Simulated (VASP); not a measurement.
Bulk GaN (zinc blende) strained as a (110) film, without vacuum: uniaxial in-plane strain along [001], the other in-plane axis held fixed, normal axis and ions relaxed with LDA. Gaps from LDA in VASP (PAW), over mesh and path in the film cell's folded zone.

```tsv
strain (%)	gap (eV)
-1	1.938
+1	1.862
```

Question: Take the line through the two rows and predict the gap at +2 %.

Answer: The slope is -0.038 eV per cent, which gives 1.900 + (-0.038)(+2) = 1.82 eV. The run gave 1.79 eV, slightly below the line.

The compound is GaN in the zinc blende structure, a metastable form; wurtzite is the usual one.
